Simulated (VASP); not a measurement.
# Cs2Ga2SeS4 (a cell with a defect) in VASP: single point with PBE

Aim: the single point of Cs2Ga2SeS4 (a cell with a defect) with PBE.

Everything below comes from runs of VASP 6.6.1. Logs are shortened: lines on timing, memory, paths and dates and some standing lists are left out, and cuts for length are marked.

## (1) The crystal as given

The cell holds a defect, 9 atoms: a = 7.424 Å, b = 7.421 Å, c = 5.976 Å, α = 78.73°, β = 77.18°, γ = 118.51°.

The cell was built by a generator and needn't be a form met in nature.

## (2) Single point, PBE

Contents of INCAR:

```
PREC = Accurate
ENCUT = 520
EDIFF = 1E-6
ISMEAR = -1
SIGMA = 0.1
LREAL = F
LASPH = T
NELM = 100
ALGO = Fast
ISIF = 2
LWAVE = F
LCHARG = T
GGA = PE
LELF = T
LVHAR = T
NBANDS = 47
```

Contents of KPOINTS:

```
Automatic mesh
0
Gamma
  3 3 4
  0 0 0.5
```

Contents of POSCAR:

```
Cs2Ga2SeS4
1.0
    3.7954250000      6.3799010000     -0.0808410000
    3.7926760000     -6.3782300000      0.0235610000
    2.3989160000      0.0469700000     -5.4734410000
Ga Cs S Se
2 2 4 1
Direct
    0.9862530000      0.9982570000      0.7363950000
    0.0243190000      0.9917910000      0.2493420000
    0.3488200000      0.6299360000      0.7445550000
    0.6527310000      0.3509910000      0.2565270000
    0.2918710000      0.0757410000      0.9130200000
    0.9448310000      0.7325690000      0.6010670000
    0.7107590000      0.9442690000      0.0982320000
    0.0626810000      0.2651150000      0.4212800000
    0.1530200000      0.8197780000      0.2094430000
```

Potentials or basis: VASP PAW PBE potentials, release 64 (Ga_d, Cs_sv, S, Se).

The run is started by

```
cat potpaw_PBE.64/Ga_d/POTCAR potpaw_PBE.64/Cs_sv/POTCAR potpaw_PBE.64/S/POTCAR potpaw_PBE.64/Se/POTCAR > POTCAR
mpirun -np 1 vasp_std > vasp.out
```

OUTCAR:

```text
PREC = Accurate
   ENCUT = 520
   EDIFF = 1E-6
   ISMEAR = -1
   LREAL = F
   LASPH = T
   NELM = 100
   ISIF = 2
   GGA = PE

 ion  position               nearest neighbor table
   1  0.986  0.998  0.736-   8 2.19   6 2.19   7 2.44   5 2.58   2 2.87
   2  0.024  0.992  0.249-   9 1.94   5 2.22   6 2.29   8 2.38   7 2.58   1 2.87
   3  0.349  0.630  0.745-
   4  0.653  0.351  0.257-
   5  0.292  0.076  0.913-   9 1.95   2 2.22   1 2.58
   6  0.945  0.733  0.601-   1 2.19   9 2.27   2 2.29
   7  0.711  0.944  0.098-   1 2.44   2 2.58
   8  0.063  0.265  0.421-   1 2.19   2 2.38
   9  0.153  0.820  0.209-   2 1.94   5 1.95   6 2.27

  LATTYP: Found a triclinic cell.
 ALAT       =    12.3095949273
 B/A-ratio  =     1.1255961211
 C/A-ratio  =     1.0364726487
 COS(alpha) =     0.0061148193
 COS(beta)  =     0.5252724613
 COS(gamma) =     0.8454340102

  Lattice vectors:

 A1 = (  -8.9818610000,   6.4235290000,  -5.4397220000)
 A2 = ( -12.7772860000,   0.0436280000,  -5.3588810000)
 A3 = (   0.0027490000,  12.7581310000,  -0.1044020000)

Analysis of symmetry for initial positions (statically):
=====================================================================
 Subroutine PRICEL returns:
 Original cell was already a primitive cell.

 Routine SETGRP: Setting up the symmetry group for a
 triclinic supercell.

 Subroutine GETGRP returns: Found  1 space group operations
 (whereof  1 operations were pure point group operations)
 out of a pool of  2 trial point group operations.

The static configuration has the point symmetry C_1 .

Analysis of symmetry for dynamics (positions and initial velocities):
=====================================================================
 Subroutine PRICEL returns:
 Original cell was already a primitive cell.

 Routine SETGRP: Setting up the symmetry group for a
 triclinic supercell.

 Subroutine GETGRP returns: Found  1 space group operations
 (whereof  1 operations were pure point group operations)
 out of a pool of  2 trial point group operations.

The dynamic configuration has the point symmetry C_1 .

 Subroutine INISYM returns: Found  1 space group operations
 (whereof  1 operations are pure point group operations),
 and found     1 'primitive' translations

----------------------------------------------------------------------------------------

                                     Primitive cell

  volume of cell :     264.0469

  direct lattice vectors                    reciprocal lattice vectors
     3.795425000  6.379901000 -0.080841000     0.132210436  0.078832614  0.058622080
     3.792676000 -6.378230000  0.023561000     0.132234885 -0.077941086  0.057287452
     2.398916000  0.046970000 -5.473441000    -0.001383488 -0.001499838 -0.183319655

  length of vectors
     7.423942549  7.420698370  5.976249705     0.164714082  0.163837511  0.183331011

  position of ions in fractional coordinates (direct lattice)
     0.986253000  0.998257000  0.736395000
     0.024319000  0.991791000  0.249342000
     0.348820000  0.629936000  0.744555000
     0.652731000  0.350991000  0.256527000
     0.291871000  0.075741000  0.913020000
     0.944831000  0.732569000  0.601067000
     0.710759000  0.944269000  0.098232000
     0.062681000  0.265115000  0.421280000
     0.153020000  0.819778000  0.209443000

  ion indices of the primitive-cell ions
   primitive index   ion index
                 1           1
                 2           2
                 3           3
                 4           4
                 5           5
                 6           6
                 7           7
                 8           8
                 9           9

----------------------------------------------------------------------------------------

 KPOINTS: Automatic mesh

Automatic generation of k-mesh.
 Grid dimensions read from file:
 generate k-points for:    3    3    4

 Generating k-lattice:

  Cartesian coordinates                     Fractional coordinates (reciprocal lattice)
     0.044070145  0.026277538  0.019540693     0.333333333 -0.000000000  0.000000000
     0.044078295 -0.025980362  0.019095817     0.000000000  0.333333333  0.000000000
    -0.000345872 -0.000374960 -0.045829914     0.000000000 -0.000000000  0.250000000

  Length of vectors
     0.054904694  0.054612504  0.045832753

  Shift w.r.t. Gamma in fractional coordinates (k-lattice)
     0.000000000  0.000000000  0.500000000

 Subroutine IBZKPT returns following result:
 ===========================================

 Found     18 irreducible k-points:

 Following reciprocal coordinates:
            Coordinates               Weight
  0.000000  0.000000  0.125000      2.000000
  0.333333 -0.000000  0.125000      2.000000
 -0.333333  0.000000  0.125000      2.000000
  0.000000  0.333333  0.125000      2.000000
  0.333333  0.333333  0.125000      2.000000
 -0.333333  0.333333  0.125000      2.000000
[... 10 lines left out ...]
  0.333333 -0.333333  0.375000      2.000000
 -0.333333 -0.333333  0.375000      2.000000
   k-points           NKPTS =     18   k-points in BZ     NKDIM =     18   number of bands    NBANDS=     47
   number of dos      NEDOS =    301   number of ions     NIONS =      9
   total plane-waves  NPLWV = 150528
   dimension x,y,z NGX =    56 NGY =   56 NGZ =   48
   dimension x,y,z NGXF=   112 NGYF=  112 NGZF=   96
   ions per type =               2   2   4   1
   NGX,Y,Z   is equivalent  to a cutoff of  12.54, 12.55, 13.35 a.u.
   NGXF,Y,Z  is equivalent  to a cutoff of  25.08, 25.09, 26.71 a.u.
 SYSTEM =  unknown system
   PREC   = accura    normal or accurate (medium, high low for compatibility)
   ISTART =      0    job   : 0-new  1-cont  2-samecut
   ICHARG =      2    charge: 1-file 2-atom 10-const
   ISPIN  =      1    spin polarized calculation?
   LNONCOLLINEAR =      F non collinear calculations
   LSORBIT =      F    spin-orbit coupling
   LASPH  =      T    aspherical Exc in radial PAW
   ENCUT  =  520.0 eV  38.22 Ry    6.18 a.u.  13.80 13.80 11.11*2*pi/ulx,y,z
   NELM   =    100;   NELMIN=  2; NELMDL= -5     # of ELM steps
   EDIFF  = 0.1E-05   stopping-criterion for ELM
   LREAL  =      F    real-space projection
   EDIFFG = 0.1E-04   stopping-criterion for IOM
   NSW    =      0    number of steps for IOM
   IBRION =     -1    ionic relax: 0-MD 1-quasi-New 2-CG
   NFREE  =      0    steps in history (QN), initial steepest desc. (CG)
   ISIF   =      2    stress and relaxation
   ISYM   =      2    0-nonsym 1-usesym 2-fastsym
   POTIM  = 0.5000    time-step for ionic-motion
   TEBEG  =    0.0;   TEEND  =   0.0 temperature during run
   PSTRESS=    0.0 pullay stress
   NELECT =      74.0000    total number of electrons
   NUPDOWN=      -1.0000    fix difference up-down
   EMIN   =  10.00;   EMAX   =-10.00  energy-range for DOS
   EFERMI =   0.00;   METHOD = LEGACY
   ISMEAR =    -1;   SIGMA  =   0.10  broadening in eV -4-tet -1-fermi 0-gaus
   EFERMI_NEDOS =   21; number of points for ismear=-14 and -15
   IALGO  =     68    algorithm
   IMIX   =      4    mixing-type and parameters
     AMIX     =   0.40;   BMIX     =  1.00
     AMIX_MAG =   1.60;   BMIX_MAG =  1.00
  volume/ion in A,a.u.               =      29.34       197.99
  Fermi-wavevector in a.u.,A,eV,Ry     =   1.071334  2.024528 15.616186  1.147757
  Thomas-Fermi vector in A             =   2.207072
   LORBIT       =      0    0 simple, 1 ext, 2 COOP (PROOUT), +10 PAW based schemes
   GGA     = PE    functional components
   LHFCALC =     F    Hartree Fock is set to
   AEXX    =    0.0000 exact exchange contribution
   IVDW    =     0    specifies the selected vdW correction
   LEPSILON=     F    determine dielectric tensor
   LRPA    =     F    only Hartree local field effects (RPA)
 non-spin polarized calculation
 RMM-DIIS sequential band-by-band and
  energy-cutoff  :      520.00
  volume of cell :      264.05
 maximum number of plane-waves:      7133
   NGX = 27   NGY = 27   NGZ = 23

 number of electron      73.9999996 magnetization

 Free energy of the ion-electron system (eV)
  ---------------------------------------------------
  ext. energy  EPLUGINS =         0.00000000
  ---------------------------------------------------
  free energy    TOTEN  =       -28.44374157 eV

  energy without entropy =      -28.43685774  energy(sigma->0) =      -28.44029965

 E-fermi :   3.8785     XC(G=0):  -8.4156

 val. band max:        3.4105961802   @ k =   0.3333   0.3333   0.1250
 cond. band min:       4.2675903342   @ k =   0.0000   0.0000   0.1250
 fundamental gap:      0.8569941541
 Fermi energy:         3.8784609349

 k-point     1 :       0.0000    0.0000    0.1250
  band No.  band energies     occupation
      1     -19.1444      2.00000
      2     -18.7604      2.00000
      3     -15.2787      2.00000
      4     -13.1542      2.00000
      5     -12.9121      2.00000
      6     -12.8363      2.00000
[... 39 lines left out ...]
     46       7.6752      0.00000
     47       7.7745      0.00000

 k-point     2 :       0.3333   -0.0000    0.1250
  band No.  band energies     occupation
      1     -19.1439      2.00000
      2     -18.7600      2.00000
      3     -15.2811      2.00000
      4     -13.1543      2.00000
      5     -12.9121      2.00000
      6     -12.8362      2.00000
[... 39 lines left out ...]
     46       7.5338      0.00000
     47       7.8074      0.00000

 k-point     3 :      -0.3333    0.0000    0.1250
  band No.  band energies     occupation
      1     -19.1435      2.00000
      2     -18.7602      2.00000
      3     -15.2817      2.00000
      4     -13.1545      2.00000
      5     -12.9119      2.00000
      6     -12.8362      2.00000
[... 39 lines left out ...]
     46       7.5262      0.00000
     47       7.6902      0.00000

 k-point     4 :       0.0000    0.3333    0.1250
  band No.  band energies     occupation
      1     -19.1438      2.00000
      2     -18.7600      2.00000
      3     -15.2817      2.00000
      4     -13.1543      2.00000
      5     -12.9130      2.00000
      6     -12.8356      2.00000
[... 639 lines left out ...]
     46       7.5161      0.00000
     47       8.2540      0.00000

 k-point    17 :       0.3333   -0.3333    0.3750
  band No.  band energies     occupation
      1     -19.1424      2.00000
      2     -18.7598      2.00000
      3     -15.2670      2.00000
      4     -13.1534      2.00000
      5     -12.9053      2.00000
      6     -12.8269      2.00000
[... 39 lines left out ...]
     46       7.5153      0.00000
     47       7.7271      0.00000

 k-point    18 :      -0.3333   -0.3333    0.3750
  band No.  band energies     occupation
      1     -19.1425      2.00000
      2     -18.7594      2.00000
      3     -15.2694      2.00000
      4     -13.1526      2.00000
      5     -12.9057      2.00000
      6     -12.8270      2.00000
[... 39 lines left out ...]
     46       7.5520      0.00000
     47       7.7649      0.00000

------------------------ aborting loop because EDIFF is reached ----------------------------------------

  FORCE on cell =-STRESS in cart. coord.  units (eV):
  Direction    XX          YY          ZZ          XY          YZ          ZX
  --------------------------------------------------------------------------------------
  -------------------------------------------------------------------------------------
  Total        4.2345970     21.2371036     36.3371057     -7.1466698     -0.1359927     10.5182106
  in kB       25.6945818    128.8619669    220.4853829    -43.3643844     -0.8251732     63.8221358
  external PRESSURE =     125.0139772 kB  Pullay stress =       0.0000000 kB

 VOLUME and BASIS-vectors are now :
 -----------------------------------------------------------------------------
  energy-cutoff  :      520.00
  volume of cell :      264.05
      direct lattice vectors                 reciprocal lattice vectors
     3.795425000  6.379901000 -0.080841000     0.132210436  0.078832614  0.058622080
     3.792676000 -6.378230000  0.023561000     0.132234885 -0.077941086  0.057287452
     2.398916000  0.046970000 -5.473441000    -0.001383488 -0.001499838 -0.183319655

 POSITION                                       TOTAL-FORCE (eV/Angst)
 -----------------------------------------------------------------------------------
      9.29586     -0.04033     -4.08682         0.552460     -0.109463     -2.119492
      4.45199     -6.15901     -1.34336         0.259004    -12.266945     -1.314080
      5.49919     -1.75747     -4.08863         0.065079      0.049961      0.037543
      4.42397      1.93771     -1.44858        -0.115095     -0.114965      0.031504
      3.58529      1.42190     -5.01917         3.990428     -2.641782     10.979268
      7.80634      1.38367     -3.34903        -2.034819     -0.557574     -7.412975
      6.51459     -1.48358     -0.57288         0.897432      1.728436      0.254849
      2.25401     -1.27128     -2.30467         0.112367      0.076951      1.122807
      4.19236     -4.24264     -1.13943        -3.726856     13.835381     -1.579426
 -----------------------------------------------------------------------------------
    total drift:                               -0.000109     -0.000028     -0.001270

  FREE ENERGIE OF THE ION-ELECTRON SYSTEM (eV)
  ---------------------------------------------------
  free  energy   TOTEN  =       -28.4437415650 eV

  energy  without entropy=      -28.4368577445  energy(sigma->0) =      -28.44029965
```

Wall time 3.7 min (1 thread of Intel Xeon 6975P-C (Granite Rapids), shared host); peak memory 0.51 GiB.

Results:

* Free energy: -28.4437 eV
* Pressure: 12.5 GPa
* Largest force: 14.415 eV/Å
* Band gap on the k mesh: 0.86 eV, indirect (least direct gap 1.01 eV)

Forces in eV/Å, atoms in the order of the input:
```
Ga    0.552  -0.109  -2.119
Ga    0.259 -12.267  -1.314
Cs    0.065   0.050   0.038
Cs   -0.115  -0.115   0.032
S     3.990  -2.642  10.979
S    -2.035  -0.558  -7.413
S     0.897   1.728   0.255
S     0.112   0.077   1.123
Se   -3.727  13.835  -1.579
```

Levels at points of the mesh, in eV from the valence-band top:
```tsv
k point	band 34	band 35	band 36	band 37	band 38	band 39	band 40	band 41
(0.00, 0.00, 0.12)	-2.42	-2.01	-1.27	-0.16	0.86	1.45	2.17	2.48
```

Caveat: spin-orbit coupling is left out, which moves the levels of the heavy elements.
